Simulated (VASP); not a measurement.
# LaS (Pm-3m) in VASP: a series of runs, part 2 of 2

VASP 6.6.1. Earlier steps stand in the parts before.

**4. Relaxation of cell and atoms, PBEsol+D3(BJ), target pressure 45 GPa, at which the enthalpy is minimised**

This run uses another cell than the first one, of 15.99 Å³/atom.

The input, INCAR:

```
SYSTEM = LaS
  PREC = Accurate
  ENCUT = 500
  EDIFF = 1E-7
  ISMEAR = 0
  SIGMA = 0.1
  LREAL = .FALSE.
  LASPH = .TRUE.
  NELM = 200
  ALGO = Normal
  ISIF = 3
  LWAVE = .FALSE.
  LCHARG = .FALSE.
  GGA = PS
  IVDW = 12
  IBRION = 2
  NSW = 70
  EDIFFG = -0.004
  PSTRESS = 450.0
  GGA_COMPAT = .FALSE.
  NELMIN = 4
  LMAXMIX = 6
```

The input, KPOINTS:

```
Automatic mesh
0
G
  14 14 14
  0 0 0
```

The input, POSCAR:

```
LaS
1.0
    3.1738161886      0.0000000000      0.0000000000
    0.0000000000      3.1738161886      0.0000000000
    0.0000000000      0.0000000000      3.1738161886
La S
1 1
Direct
    0.0000000000      0.0000000000      0.0000000000
    0.5000000000      0.5000000000      0.5000000000
```

Potentials or basis: VASP PAW PBE potentials, release 64 (La, S).

Started as:

```
$ cat potpaw_PBE.64/La/POTCAR potpaw_PBE.64/S/POTCAR > POTCAR
$ mpirun -np 1 vasp_std > vasp.out
```

OUTCAR:

```text
SYSTEM = LaS
   PREC = Accurate
   ENCUT = 500
   EDIFF = 1E-7
   ISMEAR = 0
   LREAL = .FALSE.
   LASPH = .TRUE.
   NELM = 200
   ISIF = 3
   GGA = PS
   IVDW = 12
   IBRION = 2
   NSW = 70
   EDIFFG = -0.004
   PSTRESS = 450.0
   NELMIN = 4
 IVDW          = 12

 ion  position               nearest neighbor table
   1  0.000  0.000  0.000-   2 2.75   2 2.75   2 2.75   2 2.75   2 2.75   2 2.75   2 2.75   2 2.75

   2  0.500  0.500  0.500-   1 2.75   1 2.75   1 2.75   1 2.75   1 2.75   1 2.75   1 2.75   1 2.75

  LATTYP: Found a simple cubic cell.
 ALAT       =     3.1738161886

  Lattice vectors:

 A1 = (   3.1738161886,   0.0000000000,   0.0000000000)
 A2 = (   0.0000000000,   3.1738161886,   0.0000000000)
 A3 = (   0.0000000000,   0.0000000000,   3.1738161886)

Analysis of symmetry for initial positions (statically):
=====================================================================
 Subroutine PRICEL returns:
 Original cell was already a primitive cell.

[... 261 lines left out ...]
  free energy    TOTEN  =       -12.18475319 eV

  energy without entropy =      -12.17897902  energy(sigma->0) =      -12.18186610

 E-fermi :  14.7110     XC(G=0): -12.5013

 val. band max:       14.6959108112   @ k =   0.2143   0.1429   0.0714
 cond. band min:      14.7383379852   @ k =   0.5000   0.2143   0.0000
 fundamental gap:      0.0424271740
 Fermi energy:        14.7110160063

 k-point     1 :       0.0000    0.0000    0.0000
  band No.  band energies     occupation
      1     -18.2991      2.00000
      2      -0.8880      2.00000
      3      -0.8880      2.00000
      4      -0.8880      2.00000
      5      -0.3116      2.00000
      6      11.6016      2.00000
      7      11.6016      2.00000
      8      12.5754      2.00000
      9      12.5754      2.00000
     10      12.5754      2.00000
     11      17.2519      0.00000
     12      17.2519      0.00000
[... 331 lines left out ...]
 k-point    24 :       0.3571    0.2143    0.0000
  band No.  band energies     occupation
      1     -17.7261      2.00000
      2      -4.2480      2.00000
      3      -2.0361      2.00000
      4      -0.2936      2.00000
      5       2.2906      2.00000
      6       8.7841      2.00000
      7      10.8636      2.00000
      8      11.1616      2.00000
      9      14.4970      1.99753
     10      16.2785      0.00000
     11      16.7193      0.00000
     12      16.8513      0.00000

 [... further k-points ...]

------------------------ aborting loop because EDIFF is reached ----------------------------------------

 Edisp (eV)   -1.36974

 E8    (eV) :    -0.9829
[... 29 lines left out ...]
  energy  without entropy=      -13.5487144900  energy(sigma->0) =      -13.55160158

  enthalpy is  TOTEN    =        -4.5769279205 eV   P V=        8.9775607467

 reached required accuracy - stopping structural energy minimisation
```

Wall time 59 s (1 thread of Intel Xeon (Emerald Rapids), shared host); peak memory 0.2 GiB.

Results:

* Free energy: -13.5545 eV
* Relaxed volume: 15.98 Å³/atom
* Relaxed cell: a = 3.174 Å, b = 3.174 Å, c = 3.174 Å, α = 90.00°, β = 90.00°, γ = 90.00°
* Space group after relaxing (to 0.1 Å): Pm-3m (No. 221)
* Energy change on relaxing (the run minimises the enthalpy): +0.9 meV/atom
* Ionic steps: 3
* Pressure after relaxing: 45.0 GPa
* Band gap on the k mesh: zero (an odd number of electrons rules out a gap without spin polarisation)
* Dispersion energy per atom: -0.685 eV

Step by step:
| step | energy change (eV) | largest force (eV/Å) | pressure (GPa) | volume (Å³) |
| --- | --- | --- | --- | --- |
| 1 | 0.0000 | 0.0000 | 44.95 | 31.97 |
| 2 | 0.0064 | 0.0000 | 45.14 | 31.95 |
| 3 | 0.0018 | 0.0000 | 45.00 | 31.96 |

Final structure:
```
CELL_PARAMETERS angstrom
3.17360 0.00000 0.00000
0.00000 3.17360 0.00000
0.00000 0.00000 3.17360
ATOMIC_POSITIONS crystal
La 0.00000 0.00000 0.00000
S 0.50000 0.50000 0.50000
```

Caveat: the cell is relaxed towards a set pressure, so the run minimises the enthalpy, not the energy; the PAW data sets were made with another functional, which shifts forces and pressure a little; spin-orbit coupling is left out, which moves the levels of the heavy elements; an odd number of electrons without spin polarisation forces a metal; a magnetic or distorted state may lie lower.

**5. Single point, PBEsol+D3(BJ)**

This run uses another cell than the first one, of 19.58 Å³/atom.

The input, INCAR:

```
SYSTEM = LaS
  PREC = Accurate
  ENCUT = 500
  EDIFF = 1E-6
  ISMEAR = 0
  SIGMA = 0.1
  LREAL = .False.
  LASPH = .True.
  NELM = 200
  ALGO = Normal
  ISIF = 2
  LWAVE = .False.
  LCHARG = .False.
  GGA = PS
  IVDW = 12
  NBANDS = 16
  GGA_COMPAT = .False.
  LMAXMIX = 6
```

The input, KPOINTS:

```
Automatic mesh
0
Gamma
  14 14 14
  0 0 0
```

The input, POSCAR:

```
LaS
1.0
    3.3956536176      0.0000000000      0.0000000000
    0.0000000000      3.3956536176      0.0000000000
    0.0000000000      0.0000000000      3.3956536176
La S
1 1
Direct
    0.0000000000      0.0000000000      0.0000000000
    0.5000000000      0.5000000000      0.5000000000
```

Started as:

```
$ cat potpaw_PBE.64/La/POTCAR potpaw_PBE.64/S/POTCAR > POTCAR
$ mpirun -np 1 vasp_std > vasp.out
```

Run time: 93 s. Hardware: 1 thread of Intel Xeon 8481C, shared host; peak memory 0.24 GiB.

Results (log left out):

```yaml
Free_energy: -14.6001 eV
Pressure: 7.1 GPa
Band_gap_on_the_k_mesh: zero (an odd number of electrons rules out a gap without spin polarisation)
Dispersion_energy_per_atom: -0.555 eV
```

Levels at points of the mesh, in eV from the Fermi level:
| k point | band 6 | band 7 | band 8 | band 9 | band 10 | band 11 |
| --- | --- | --- | --- | --- | --- | --- |
| (0.00, 0.00, 0.00) | -2.42 | -2.42 | -2.42 | -2.24 | -2.24 | 2.05 |
| (0.50, 0.00, 0.00) | -6.52 | -3.65 | -3.65 | -0.76 | 0.81 | 1.90 |
| (0.50, 0.50, 0.00) | -4.10 | -4.10 | -2.61 | -0.74 | 1.42 | 1.59 |
| (0.50, 0.50, 0.50) | -6.85 | -6.85 | -6.85 | 2.20 | 2.20 | 2.20 |

Caveat: the cell stands under pressure; the PAW data sets were made with another functional, which shifts forces and pressure a little; spin-orbit coupling is left out, which moves the levels of the heavy elements; an odd number of electrons without spin polarisation forces a metal; a magnetic or distorted state may lie lower.

**6. Single point, PBEsol+D3(BJ)**

This run uses another cell than the first one, of 22.07 Å³/atom.

The input, INCAR:

```
PREC = Accurate ; ENCUT = 500
EDIFF = 1E-6 ; ISMEAR = 0
SIGMA = 0.1 ; LREAL = F
LASPH = T ; NELM = 200
ALGO = Normal ; ISIF = 2
LWAVE = F ; LCHARG = F
GGA = PS ; IVDW = 12
NBANDS = 16 ; GGA_COMPAT = F
LMAXMIX = 6
```

The input, KPOINTS:

```
Automatic mesh
0
Gamma
  6 6 6
```

The input, POSCAR:

```
LaS
1.0
    3.5339490100      0.0000000000      0.0000000000
    0.0000000000      3.5339490100      0.0000000000
    0.0000000000      0.0000000000      3.5339490100
La S
1 1
Direct
    0.0000000000      0.0000000000      0.0000000000
    0.5000000000      0.5000000000      0.5000000000
```

Potentials or basis: VASP PAW PBE potentials, release 64 (La, S).

Started as:

```
$ cat potpaw_PBE.64/La/POTCAR potpaw_PBE.64/S/POTCAR > POTCAR
$ mpirun -np 1 vasp_std > vasp.out
```

Run time: 25 s. Hardware: 1 thread of Intel Xeon 8481C, shared host; peak memory 0.18 GiB.

It converged, with:

| Quantity | Value |
| --- | --- |
| Free energy | -14.5975 eV |
| Pressure | -4.8 GPa |
| Band gap on the k mesh | zero (an odd number of electrons rules out a gap without spin polarisation) |
| Dispersion energy per atom | -0.489 eV |

Levels at points of the mesh, in eV from the Fermi level:
```
           k point  band 6  band 7  band 8  band 9  band 10  band 11
(0.00, 0.00, 0.00)   -2.43   -2.43   -2.43   -1.80    -1.80     1.79
(0.50, 0.00, 0.00)   -6.07   -3.34   -3.34   -0.56     0.93     1.64
(0.50, 0.50, 0.00)   -4.02   -4.02   -2.44   -0.68     1.17     1.64
(0.50, 0.50, 0.50)   -6.11   -6.11   -6.11    1.87     1.87     1.87
```

Caveat: the cell stands under tension; the PAW data sets were made with another functional, which shifts forces and pressure a little; spin-orbit coupling is left out, which moves the levels of the heavy elements; an odd number of electrons without spin polarisation forces a metal; a magnetic or distorted state may lie lower.

**7. Overview**

```tsv
task	cell	k mesh	gap on the mesh (eV)	pressure (GPa)
single point	a = 3.243 Å, 2 atoms	14 × 14 × 14	none	30.0
single point	a = 3.118 Å, 2 atoms	14 × 14 × 14	none	59.9
relaxation of cell and atoms	relaxed to 45 GPa from a = 3.174 Å, 2 atoms	14 × 14 × 14	none	45.0
single point	a = 3.396 Å, 2 atoms	14 × 14 × 14	none	7.1
single point	a = 3.534 Å, 2 atoms	6 × 6 × 6	none	-4.8
```

Alike in all rows: level PBEsol+D3(BJ); potentials or basis VASP PAW PBE potentials, release 64 (La, S); no spin polarisation; cutoff (eV) 500; smearing gaussian 0.1 eV.

Caveats: the PAW data sets were made with another functional, which shifts forces and pressure a little; spin-orbit coupling is left out, which moves the levels of the heavy elements; an odd number of electrons without spin polarisation forces a metal; a magnetic or distorted state may lie lower; the cell stands under pressure (at least some runs); the cell is relaxed towards a set pressure, so the run minimises the enthalpy, not the energy (at least some runs); the cell stands under tension (at least some runs).

Total energies depend on the potentials used, so only differences within one code and one set of settings carry meaning.

The gap in the log of VASP goes by the Fermi energy; the results here count the filled bands.